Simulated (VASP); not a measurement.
Calculation: PBE GGA, VASP's PBE PAW potentials (set 64) (plane waves; VASP).

A VASP calculation is set up with these files.

**INCAR**
```
ALGO = Normal
EDIFF = 1E-6
EDIFFG = -0.02
ENCUT = 500
GGA = PE
IBRION = 2
ISIF = 3
ISMEAR = 1
LASPH = T
LCHARG = F
LMAXMIX = 4
LREAL = F
LWAVE = F
NELM = 100
NSW = 40
PREC = Accurate
PSTRESS = 200
SIGMA = 0.1
SYSTEM = Zr
```

POSCAR:
```
Zr
1
    1.5609336591    -2.7036163375     0.0000000000
    1.5609336591     2.7036163375     0.0000000000
    0.0000000000     0.0000000000     5.0503146310
Zr
2
Direct
  0.3333330000   0.6666670000   0.2500000000
  0.6666670000   0.3333330000   0.7500000000
```

### KPOINTS
```
Automatic mesh
0
Gamma
13 13 7
0 0 0
```

POTCAR, in this order: Zr_sv (PBE.64 set). Program: vasp_std.

The resulting files:

OSZICAR:
```
       N       E                     dE             d eps       ncg     rms          rms(c)
DAV:   1     0.215989613404E+03    0.21599E+03   -0.13574E+04  2688   0.147E+03
DAV:   2    -0.308478112983E+01   -0.21907E+03   -0.21701E+03  3392   0.413E+02
DAV:   3    -0.172448240697E+02   -0.14160E+02   -0.14072E+02  5064   0.795E+01
DAV:   4    -0.174971959796E+02   -0.25237E+00   -0.25212E+00  2952   0.118E+01
DAV:   5    -0.175037008389E+02   -0.65049E-02   -0.65048E-02  4256   0.130E+00    0.169E+01
DAV:   6    -0.169980894411E+02    0.50561E+00   -0.80841E-01  2792   0.831E+00    0.705E+00
DAV:   7    -0.169078810418E+02    0.90208E-01   -0.58051E-01  3976   0.612E+00    0.113E+00
DAV:   8    -0.169150754082E+02   -0.71944E-02   -0.41359E-02  3424   0.179E+00    0.276E-01
DAV:   9    -0.169152730249E+02   -0.19762E-03   -0.14115E-03  3464   0.409E-01    0.394E-02
DAV:  10    -0.169152234714E+02    0.49554E-04   -0.33744E-05  3824   0.462E-02    0.216E-02
DAV:  11    -0.169152256124E+02   -0.21410E-05   -0.96678E-06  2936   0.407E-02    0.457E-03
DAV:  12    -0.169152252919E+02    0.32047E-06   -0.29487E-07  2032   0.450E-03
   1 F= -.11594175E+02 E0= -.11593940E+02  d E =-.115942E+02
       N       E                     dE             d eps       ncg     rms          rms(c)
DAV:   1    -0.238593442099E+02   -0.69441E+01   -0.26436E+02  3144   0.170E+02    0.383E+01
DAV:   2    -0.165782626939E+02    0.72811E+01   -0.17172E+01  2752   0.411E+01    0.876E+00
DAV:   3    -0.153846002312E+02    0.11937E+01   -0.76012E+00  3936   0.216E+01    0.692E+00
DAV:   4    -0.156121270881E+02   -0.22753E+00   -0.67680E-01  3768   0.371E+00    0.262E+00
DAV:   5    -0.157532260035E+02   -0.14110E+00   -0.60529E-01  3960   0.443E+00    0.828E-01
DAV:   6    -0.157498084090E+02    0.34176E-02   -0.19896E-02  3912   0.113E+00    0.302E-01
DAV:   7    -0.157501982585E+02   -0.38985E-03   -0.18525E-03  3800   0.428E-01    0.364E-02
DAV:   8    -0.157501758107E+02    0.22448E-04   -0.35795E-05  3208   0.625E-02    0.121E-02
DAV:   9    -0.157502015393E+02   -0.25729E-04   -0.27956E-05  4112   0.375E-02    0.147E-03
DAV:  10    -0.157502015313E+02    0.79722E-08   -0.49751E-07  1768   0.599E-03
   2 F= -.11383735E+02 E0= -.11383085E+02  d E =0.210440E+00
       N       E                     dE             d eps       ncg     rms          rms(c)
DAV:   1    -0.193230920294E+02   -0.35729E+01   -0.10202E+02  2960   0.112E+02    0.176E+01
DAV:   2    -0.172461230825E+02    0.20770E+01   -0.10960E+01  3448   0.306E+01    0.731E+00
DAV:   3    -0.164845488087E+02    0.76157E+00   -0.41945E+00  3960   0.164E+01    0.340E+00
DAV:   4    -0.165733253018E+02   -0.88776E-01   -0.34681E-01  3328   0.355E+00    0.146E+00
DAV:   5    -0.166501426812E+02   -0.76817E-01   -0.17060E-01  4168   0.246E+00    0.815E-01
DAV:   6    -0.166551101908E+02   -0.49675E-02   -0.10247E-02  3264   0.825E-01    0.108E-01
DAV:   7    -0.166554048610E+02   -0.29467E-03   -0.55767E-04  3944   0.151E-01    0.905E-02
DAV:   8    -0.166555312119E+02   -0.12635E-03   -0.17671E-04  3464   0.122E-01    0.599E-03
DAV:   9    -0.166555313828E+02   -0.17092E-06   -0.68731E-06  4080   0.166E-02
   3 F= -.11691962E+02 E0= -.11692543E+02  d E =-.977869E-01
       N       E                     dE             d eps       ncg     rms          rms(c)
DAV:   1    -0.166428905373E+02    0.12641E-01   -0.54710E-02  3160   0.252E+00    0.455E-01
DAV:   2    -0.166415472476E+02    0.13433E-02   -0.49255E-03  3208   0.674E-01    0.140E-01
DAV:   3    -0.166412121663E+02    0.33508E-03   -0.17783E-03  3920   0.334E-01    0.832E-02
DAV:   4    -0.166412672733E+02   -0.55107E-04   -0.17183E-04  3328   0.622E-02    0.338E-02
DAV:   5    -0.166413121152E+02   -0.44842E-04   -0.12521E-04  4000   0.656E-02    0.145E-02
DAV:   6    -0.166413140374E+02   -0.19222E-05   -0.50352E-06  2424   0.185E-02    0.432E-03
DAV:   7    -0.166413147167E+02   -0.67931E-06   -0.33086E-07  1496   0.736E-03
   4 F= -.11692134E+02 E0= -.11692719E+02  d E =-.979585E-01
       N       E                     dE             d eps       ncg     rms          rms(c)
DAV:   1    -0.166344237141E+02    0.68903E-02   -0.14031E-02  3160   0.128E+00    0.230E-01
DAV:   2    -0.166340785859E+02    0.34513E-03   -0.12553E-03  3232   0.341E-01    0.707E-02
DAV:   3    -0.166339920824E+02    0.86504E-04   -0.45429E-04  3928   0.169E-01    0.421E-02
DAV:   4    -0.166340079550E+02   -0.15873E-04   -0.44102E-05  3264   0.317E-02    0.172E-02
DAV:   5    -0.166340218771E+02   -0.13922E-04   -0.32354E-05  4024   0.335E-02    0.744E-03
DAV:   6    -0.166340228029E+02   -0.92579E-06   -0.12277E-06  1912   0.944E-03
   5 F= -.11692097E+02 E0= -.11692682E+02  d E =-.979216E-01
       N       E                     dE             d eps       ncg     rms          rms(c)
DAV:   1    -0.166550291162E+02   -0.21007E-01   -0.20532E-01  2688   0.457E+00    0.558E-01
DAV:   2    -0.166517674550E+02    0.32617E-02   -0.10036E-02  3128   0.892E-01    0.205E-01
DAV:   3    -0.166508837406E+02    0.88371E-03   -0.44539E-03  4264   0.543E-01    0.126E-01
DAV:   4    -0.166509389132E+02   -0.55173E-04   -0.15204E-04  3184   0.110E-01    0.546E-02
DAV:   5    -0.166509690801E+02   -0.30167E-04   -0.14077E-04  4656   0.750E-02    0.160E-02
DAV:   6    -0.166509686734E+02    0.40671E-06   -0.32084E-06  2448   0.179E-02
   6 F= -.11692436E+02 E0= -.11692948E+02  d E =-.339781E-03
       N       E                     dE             d eps       ncg     rms          rms(c)
DAV:   1    -0.166494075399E+02    0.15615E-02   -0.19082E-03  2688   0.441E-01    0.539E-02
DAV:   2    -0.166493756657E+02    0.31874E-04   -0.94133E-05  3120   0.865E-02    0.198E-02
DAV:   3    -0.166493664836E+02    0.91821E-05   -0.41106E-05  4248   0.523E-02    0.123E-02
DAV:   4    -0.166493678511E+02   -0.13676E-05   -0.13905E-06  2032   0.106E-02    0.512E-03
DAV:   5    -0.166493690116E+02   -0.11604E-05   -0.12044E-06  1760   0.841E-03    0.148E-03
DAV:   6    -0.166493692391E+02   -0.22754E-06   -0.26146E-07  1392   0.435E-03
   7 F= -.11692440E+02 E0= -.11692960E+02  d E =-.343253E-03
       N       E                     dE             d eps       ncg     rms          rms(c)
DAV:   1    -0.166396272698E+02    0.97417E-02   -0.17000E-01  2784   0.413E+00    0.476E-01
DAV:   2    -0.166370127722E+02    0.26145E-02   -0.70498E-03  3120   0.762E-01    0.174E-01
DAV:   3    -0.166363298339E+02    0.68294E-03   -0.31505E-03  4432   0.447E-01    0.943E-02
DAV:   4    -0.166363800112E+02   -0.50177E-04   -0.92814E-05  3216   0.859E-02    0.389E-02
DAV:   5    -0.166364083422E+02   -0.28331E-04   -0.83628E-05  4192   0.581E-02    0.101E-02
DAV:   6    -0.166364105426E+02   -0.22003E-05   -0.18580E-06  2360   0.126E-02    0.354E-03
DAV:   7    -0.166364111078E+02   -0.56527E-06   -0.23253E-07  1576   0.595E-03
   8 F= -.11692586E+02 E0= -.11693025E+02  d E =-.145558E-03
```

### OUTCAR
```
------------------------ aborting loop because EDIFF is reached ----------------------------------------
  FORCE on cell =-STRESS in cart. coord.  units (eV):
  Direction    XX          YY          ZZ          XY          YZ          ZX
  --------------------------------------------------------------------------------------
  Total        4.9726053      4.9726049      4.9482121     -0.0000000      0.0000000     -0.0000000
  in kB      201.1642679    201.1642516    200.1774539     -0.0000000      0.0000000     -0.0000000
  external PRESSURE =       0.8353245 kB  Pullay stress =     200.0000000 kB
  volume of cell :       39.60
      direct lattice vectors                 reciprocal lattice vectors
     1.519099864 -2.631158040 -0.000000000     0.329142285 -0.190030394 -0.000000000
     1.519099864  2.631158040  0.000000000     0.329142285  0.190030394  0.000000000
     0.000000000 -0.000000000  4.954279132    -0.000000000 -0.000000000  0.201845712
 POSITION                                       TOTAL-FORCE (eV/Angst)
 -----------------------------------------------------------------------------------
      1.51910      0.87705      1.23857        -0.000000     -0.000000     -0.000000
      1.51910     -0.87705      3.71571         0.000000      0.000000      0.000000
 -----------------------------------------------------------------------------------
    total drift:                               -0.000103      0.001078     -0.000018
  FREE ENERGIE OF THE ION-ELECTRON SYSTEM (eV)
  ---------------------------------------------------
  free  energy   TOTEN  =       -16.6364111078 eV

  energy  without entropy=      -16.6377302139  energy(sigma->0) =      -16.63685081
  enthalpy is  TOTEN    =       -11.6925855273 eV   P V=        4.9438255805

 reached required accuracy - stopping structural energy minimisation
```
(Selected blocks of OUTCAR.)

**CONTCAR**
```
Zr
   1.00000000000000
     1.5190998642731905   -2.6311580402074832   -0.0000000000000000
     1.5190998642731905    2.6311580402074832    0.0000000000000000
     0.0000000000000000   -0.0000000000000000    4.9542791315484962
  Zr
     2
Direct
     0.3333330000000032    0.6666669999999968    0.2500000000000000
     0.6666669999999968    0.3333330000000032    0.7500000000000000
```

Energy and stress use the plane-wave basis of the starting cell.

The compound is Zr in the hcp structure. This run relaxes it under an external pressure of 20 GPa, where hcp is only metastable: zirconium's stable phase there is the omega phase. Symmetry was kept, so distortions that lower it aren't found.
